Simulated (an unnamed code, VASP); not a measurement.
# SnSe2: VASP beside the unnamed code, part 3 of 3

One calculation is typed for both programs; each brings its own data sets. How far apart do they land? The cell is taken from a series of runs on this material, whose earlier steps may have relaxed, scaled, displaced or heated it; both programs get it as it stands.

VASP 6.6.1 and the unnamed code.

So far: Starting point; VASP: zone-centre phonons, LDA.

## 3. The unnamed code: zone-centre phonons, LDA

Level of this step: the unnamed code beside VASP: Kohn-Sham DFT, plane waves, LDA (unnamed code).

Unnamed-code runs on norm-conserving files, of PseudoDojo where its log says so.

The same cell, functional (in two slightly different forms) and mesh now go to the unnamed code, which takes its cutoff from its data sets.

input.yaml reads:

```yaml
crystal:
  lattice:
    - [3.7615708424, 0.0, 0.0]
    - [-1.8807854212, 3.2576159076, 0.0]
    - [0.0, 0.0, 16.1000000019]
  atoms:
    - { symbol: Sn, position: [0.0, 0.0, 0.5] }
    - { symbol: Se, position: [0.3333333333, 0.6666666667, 0.597572241] }
    - { symbol: Se, position: [0.6666666667, 0.3333333333, 0.402427759] }
  periodic: [true, true, false]
kpoints:
  mp_grid: { grid: [9, 9, 1] }
hamiltonian:
  xc: lda
  pseudopotentials: { kind: nc, accuracy: standard }
scf:
  occupations: { method: fixed }
output:
  eigenvalues: true
phonons:
  method: dfpt
  dielectric: true
```

Command:

```sh
$ dft run input.yaml --threads 4 --pin off --max-ram 8192MiB --backend cpu --events-out ev --progress --plain --runs-dir out
```

What it wrote:

```text
Warning: crystal.periodic: the lattice vector that does not repeat stood 0.000° off the slab's normal, 16.100 Å along it as the deck builds it. The run solves the slab on a vector along the normal, 30.084 Å long, with every atom where it was (on the deck's vector they left 12.96 Å outside them, and the widest stretch free of ions among them is 1.57 Å). A fractional position that the run reports is one of the run's ce [...]
Warning: phonons.dielectric: true without phonons.rigid_motions: the static dielectric tensor ε⁰ will be withheld (ε∞, Z* and the rows of modes are given); for a crystal or a slab, whose only rigid motions are the translations, set phonons.rigid_motions: translations
Warning: crystal.symmetry: narrowed to the stabiliser of the run's FFT grids — unitary ops 12 → 6. A phonons.method: dfpt run fills in the rows of the dynamical matrix that it does not solve by its symmetry operations, which is exact only for operations that map its FFT grids onto themselves: filled in by any other, the frequencies could depend on the order in which like atoms are typed, or, by more than the grids' own error, on where the crystal sits among the grids' points. Excluded: 6 operations. The run can therefore solve more perturbations, solve them on more k-points, or both, and cost more. [rest of the remark cut]
crystal.periodic: the lattice vector that does not repeat stood 0.000° off the slab's normal, 16.100 Å along it as the deck builds it. The run solves the slab on a vector along the normal, 30.084 Å long, with every atom where it was (on the deck's vector they left 12.96 Å outside them, and the widest stretch free of ions among them is 1.57 Å). A fractional position that the run reports is one of the run's cell, which [...]
Engine: dft, aarch64-unknown-linux-gnu
Pseudopotentials: kind: nc
Pseudopotential: Sn, nc, valence charge 14, recommended cutoff 979.609905 eV (normal), Sn.nc.paw (PseudoDojo's, or run here from an input of PseudoDojo's; its table is named by hamiltonian.pseudopotentials.accuracy)
Pseudopotential: Se, nc, valence charge 16, recommended cutoff 1170.089609 eV (normal), Se.nc.paw (PseudoDojo's, or run here from an input of PseudoDojo's; its table is named by hamiltonian.pseudopotentials.accuracy)
Functional definition: SPW92
  exchange = slater_x
  correlation = pw_c
Crystal: 3 atoms, lattice volume = 368.638 Å³
Basis set: ecut = 1170.089609 eV, 33635 PW (Γ), exchange–correlation on 90×90×720 points (8 copies of the dense FFT grid, shifted against one another)
Bands: 28, of which v1, the nominal top of the filled ones, is band 23 counted from 1 (22 counted from 0)
Symmetry: 12 space group operations
k-points: 25 of 81 (irreducible under 2 space group operations, time reversal used)
Non-local potential: Sn, projectors of the file, l = 0: 2, l = 1: 2, l = 2: 2
Non-local potential: Se, projectors of the file, l = 0: 2, l = 1: 2, l = 2: 2
Initial density: superposition of atomic densities (neutral atoms: chi_scale 0, normalization atom)
Initial wavefunctions: pseudopotential atomic-orbital guess
Functional: x = slater, c = lda
iter 1 solved again at ethr=2.05e-3 eV; its pass at ethr=3.10e-3 eV (dr2=9.42e-1 eV) is discarded
SCF iter   1: F=—  HF=-8734.379429 eV  |F-HF|=—  |Δ(HF+E_count)|=         —  Δρ=1.34e-2  dr2=9.45e-1  ethr=2.05e-3  ⟨swp⟩=1.4  Hψ=4362  notcnv=0  defer=68
preconditioner: auto → Resta (q_TF=auto, 1.929 Å⁻¹)  ε∞=1.4  [insulator: Δε(μ)=1.099 eV  Ē_g=15.958 eV  n_scr=18 (ndim 8)  ℏωp=9.9 eV  f_vac=0.768  ε∞_Penn≈1.4  vacuum switching on, ρ_ref=1.8e-2 e/Å³]
SCF iter   2: F=—  HF=-8734.087152 eV  |F-HF|=—  |Δ(HF+E_count)|=   2.92e-1  Δρ=5.43e-3  dr2=1.26e-1  ethr=2.05e-3  ⟨swp⟩=4.0  Hψ=1106  notcnv=0  defer=74
SCF iter   3: F=—  HF=-8734.067618 eV  |F-HF|=—  |Δ(HF+E_count)|=   1.95e-2  Δρ=2.89e-3  dr2=2.60e-2  ethr=2.73e-4  ⟨swp⟩=4.1  Hψ=1476  notcnv=0  defer=74
SCF iter   4: F=—  HF=-8734.062146 eV  |F-HF|=—  |Δ(HF+E_count)|=   5.47e-3  Δρ=9.43e-4  dr2=1.78e-3  ethr=5.64e-5  ⟨swp⟩=4.4  Hψ=1282  notcnv=0  defer=74
SCF iter   5: F=—  HF=-8734.061957 eV  |F-HF|=—  |Δ(HF+E_count)|=   1.89e-4  Δρ=2.10e-4  dr2=9.96e-5  ethr=3.88e-6  ⟨swp⟩=3.5  Hψ=1457  notcnv=0  defer=74
SCF iter   6: F=—  HF=-8734.061924 eV  |F-HF|=—  |Δ(HF+E_count)|=   3.29e-5  Δρ=6.77e-5  dr2=4.64e-6  ethr=2.17e-7  ⟨swp⟩=3.0  Hψ=1310  notcnv=0  defer=74
SCF iter   7: F=—  HF=-8734.061934 eV  |F-HF|=—  |Δ(HF+E_count)|=   9.66e-6  Δρ=1.05e-5  dr2=2.11e-7  ethr=1.01e-8  ⟨swp⟩=2.5  Hψ=1308  notcnv=0  defer=74
SCF iter   8: F=—  HF=-8734.061754 eV  |F-HF|=—  |Δ(HF+E_count)|=   1.80e-4  Δρ=2.14e-6  dr2=5.97e-9  ethr=4.59e-10  ⟨swp⟩=3.8  Hψ=1714  notcnv=0  defer=73
SCF iter   9: F=—  HF=-8734.061754 eV  |F-HF|=—  |Δ(HF+E_count)|=   1.12e-9  Δρ=5.58e-7  dr2=5.39e-10  ethr=1.30e-11  ⟨swp⟩=3.5  Hψ=1563  notcnv=0  defer=73
SCF iter  10: F=-8734.061754 eV  HF=-8734.061754 eV  |F-HF|=1.75e-10  |Δ(HF+E_count)|=  8.00e-11  Δρ=5.73e-8  dr2=1.19e-11  ethr=1.00e-12  ⟨swp⟩=32.8  Hψ=8737  notcnv=0
SCF 1 converged in 10 iterations: F = -8734.061754 eV  dr2 = 1.19e-11
NSCF: frozen V_eff on 2 k-points
DFPT response loops at Γ: preconditioner auto → none (the input reference at scf.mixing.eps_inf says where Resta's filter doesn't serve); β = 0.50; Broyden in place of MSR1
── the response to a field inside a basis, on 12×12×1 k-points: an SCF that follows is theirs, and a resumed run solves both again ──
Bands: 24, of which v1, the nominal top of the filled ones, is band 23 counted from 1 (22 counted from 0)
k-points: 42 of 144 (irreducible under 2 space group operations, time reversal used)
Initial density: handed on by an earlier stage of this run
Initial wavefunctions: pseudopotential atomic-orbital guess (no wavefunctions were taken with the density)
Eigensolver: Dense (42 Hₖ)
SCF iter   1: F=—  HF=-8734.033012 eV  |F-HF|=—  |Δ(HF+E_count)|=         —  Δρ=1.10e-4  dr2=7.44e-6  ethr=1.00e-1
preconditioner: auto → Resta (q_TF=auto, 1.929 Å⁻¹)  ε∞=2.3  [insulator: Δε(μ)=0.723 eV  Ē_g=6.909 eV  n_scr=18 (ndim 8)  ℏωp=7.7 eV  f_vac=0.773  ε∞_Penn≈2.3  vacuum switching on, ρ_ref=3.5e-3 e/Å³]
SCF iter   2: F=—  HF=-8734.033014 eV  |F-HF|=—  |Δ(HF+E_count)|=   1.48e-6  Δρ=5.40e-5  dr2=1.71e-6  ethr=1.62e-8
SCF iter   3: F=—  HF=-8734.033014 eV  |F-HF|=—  |Δ(HF+E_count)|=   8.18e-7  Δρ=6.31e-6  dr2=2.01e-7  ethr=3.72e-9
SCF iter   4: F=-8734.033014 eV  HF=-8734.033014 eV  |F-HF|=9.02e-10  |Δ(HF+E_count)|=   2.78e-8  Δρ=1.19e-6  dr2=3.91e-9  ethr=4.37e-10
SCF 1 converged in 4 iterations: F = -8734.033014 eV  dr2 = 3.91e-9
DFPT response loops at Γ: mixed as the last ones told, above
SCF converged after 10 iterations
Free energy (F): -8734.061754 eV
Harris-Foulkes:  -8734.061754 eV  (|F-HF|=1.75e-10)
Internal energy: -8734.061754 eV  (E = F + TS)
E sigma→0 (E₀):  -8734.061754 eV
Fermi energy:    -6.133453 eV
--- Per-component energies (eV) ---
  E_band       = -1514.911073
  E_kinetic    = 5542.965533
  E_local      = -98952.765347  (includes V_loc(G=0)·N_el)
  E_nonlocal   = -3379.555360
  E_hartree    = 48269.626413
  E_xc         = -1890.099701
  E_vxc        = -1264.809004  (∫ρ·V_xc dr)
  E_ewald      = 41675.766709
  E_smearing   = -0.000000  (= −TS)
  E_closure    = 0.000000  (closes the sum)
  Σ components = -8734.061754   (vs F -8734.061754, Δ=0.00e0)
--- Band table (eV; the first three rows and the last of 25) ---
  k-point 0: bands = [... 19 lower, -6.6470, -6.6470, -6.2152, -6.2152, -4.5202, -3.1086, -1.5223, -1.5223, ... 1 higher]
  k-point 1: bands = [... 19 lower, -7.3560, -7.0475, -6.8907, -6.1335, -3.9064, -2.4571, -1.6569 (-1.6569°), -1.2209, ... 1 higher]
  k-point 2: bands = [... 19 lower, -7.9997, -7.6803, -7.1459, -6.2137, -4.0894, -2.1531, -0.7185 (-0.7185°), -0.6539, ... 1 higher]
  k-point 24: bands = [... 19 lower, -9.5340, -8.4223, -7.5268, -6.6685, -4.0739, -1.4998, -0.5858, -0.0667, ... 1 higher]
  ° read free of the cell's end (the report's vacuum.weakly_bound_levels)
--- Phonons (Γ-DFPT): 6 representative perturbations + reference, on 25 of 81 k-points (Σ response iterations 30) ---
  ASR residual: 1.362e-4 → 0.000e0 eV/Å²; symmetrization residual: 1.799e-4 eV/Å²
  The last average, over the group as it would stand without the narrowing to the FFT grids, took up to 8.419e-5 eV/Å² of the zone centre's force constants
  ASR residual per site (eV/Å²): 1.36e-4 1.15e-4 1.03e-4
  Γ frequencies (cm⁻¹): 0.00 0.00 0.00 113.59 113.59 154.49 154.49 189.99 264.00
  ε∞ (high-frequency dielectric tensor):
        3.115006    -0.000000     0.000000
       -0.000000     3.115006    -0.000000
        0.000000    -0.000000     1.175355
  α∞ (the layer's polarisability for a field applied outside it; Å, Gaussian; ε∞ is over the cell's 30.084 Å):
        5.063284    -0.000000     0.000000
       -0.000000     5.063284    -0.000000
        0.000000    -0.000000     0.419797
  ε⁰ (static dielectric tensor): not given — the deck does not say what the cell's rigid motions are, and on a molecule in a box or a wire the rigid rotations would enter the sum over the modes at Γ. For a crystal or a slab, whose only rigid motions are the translations, set phonons.rigid_motions: translations.
  Born effective charges Z* (e; rows j = field, columns β = displacement):
    site 0:
         4.89483   -0.00000    0.00000
        -0.00000    4.89483    0.00000
         0.00000   -0.00000    0.28088
    site 1:
        -2.44741    0.00000   -0.00000
         0.00000   -2.44741   -0.00000
        -0.00000    0.00000   -0.14044
    site 2:
        -2.44741   -0.00000   -0.00000
        -0.00000   -2.44741   -0.00000
        -0.00000    0.00000   -0.14044
  Z* charge neutrality: 9.605e-3 e pre-enforcement
  solved inside a basis spanned on kpoints, on 12×12×1 k-points, its susceptibility summed on 16×16×1: ε∞ is read to err by 1.0e-2, Z* by 4.5e-2 e (field_mesh: kpoints solves on kpoints); Z* is corrected for what the basis lacks
  optical modes at Γ without the LO–TO term, one row a degenerate level:
      ω (cm⁻¹)  modes    IR ((D/Å)²/amu)
        113.59      2             0.0000
        154.49      2            16.3123
        189.99      1             0.0000
        264.00      1             0.0269
```

Wall time 9.4 min (4 threads of Arm Neoverse V1, shared host); peak memory 5.7 GiB.

## 4. Differences

Known differences besides the potentials themselves: fixed occupations in the unnamed code, narrow Gaussian smearing in VASP; the unnamed code cuts the interaction across the vacuum, VASP repeats the sheet without a dipole correction; VASP's response is taken on the typed mesh, the unnamed code refines its own for the field response alone; the data sets hold 46 valence electrons in the unnamed code (on norm-conserving files, of PseudoDojo where its log says so) and 26 in VASP; the cutoff is 1170.09 eV in the unnamed code and 500 eV in VASP; VASP's log shows a relativistic correction to its local exchange, the unnamed code's none. Total energies have different zeros and are not compared.

The two programs side by side:

| quantity | unnamed code | VASP | difference |
| --- | --- | --- | --- |
| optical mode 1 to 2 (cm⁻¹) | 113.6 | 113.6 | +0.02 % |
| optical mode 3 to 4 (cm⁻¹) | 154.5 | 154.1 | +0.24 % |
| optical mode 5 (cm⁻¹) | 190.0 | 190.5 | -0.26 % |
| optical mode 6 (cm⁻¹) | 264.0 | 264.8 | -0.30 % |

Not compared: the dielectric constant (it scales with the vacuum, whose height the programs need not share). Modes are paired by rising frequency, not by their patterns, so a pair may set unlike modes beside each other; they are those without the splitting of longitudinal modes. Where the cell holds vacuum, a pressure given here is an average over it and none of the material.

## 5. Results

| Property | Result |
| --- | --- |
| r.m.s. difference of the optical zone-centre modes, each program's sorted by frequency (zone-centre phonons, LDA) | 0.44 cm⁻¹ |

**Reading.** The r.m.s. difference of the optical zone-centre modes, each program's sorted by frequency is 0.44 cm⁻¹ (zone-centre phonons, LDA). The data sets hold unlike numbers of valence electrons (46 in the unnamed code and 26 in VASP), so part of the differences may come from the potentials. 1 further pair of this series is not shown here. Such differences can come from data sets, numerical settings and the points named under the comparisons, not from the functional's error against experiment.

[Lines on the potential files, build, host, timing and source positions are cut from VASP's logs without a mark.]

[Logs are printed without paths, hosts, clocks, repeated set-up lines and the standing remarks that a program may print on its own settings, such as how far it seeks lower states.]

[Hosts, paths, dates, database ids (printed as entryN), source tags and the programs' standing remarks are cut or masked in the printed files.]

[VASP runs that did not converge can be left out without a line of their own.]
